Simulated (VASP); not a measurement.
Consider the following.

```
CELL_PARAMETERS angstrom
      1.71613    -2.97242     0.00000
      1.71613     2.97242     0.00000
      0.00000     0.00000     5.94253
ATOMIC_POSITIONS crystal
  Ti 0.00000 0.00000 0.00000
  S  0.33333 0.66667 0.23537
  S  0.66667 0.33333 0.76463
```

These are r2SCAN meta-GGA, VASP's PBE PAW potentials (set 64) (plane waves; VASP) values and carry that method's errors. Numerical set-up: 520 eV cut-off, 8×8×4 Γ-centred mesh, tetrahedra with Blöchl corrections, potentials Ti_sv S.

The cores are frozen, which limits the accuracy of field gradients.

Task: Give the principal components of the electric field gradient (V/Å²) and the asymmetry η at each nucleus.

Result: 
| atom | Vxx | Vyy | Vzz | η |
|---|---|---|---|---|
| Ti1 | 7.6 | 7.6 | -15.2 | 0.00 |
| S2 | 6.5 | 6.5 | -13.0 | 0.00 |
| S3 | 6.5 | 6.5 | -13.0 | 0.00 |

The compound is TiS2 in the 1T layered structure. It was relaxed first, which changed the volume by +6 %.
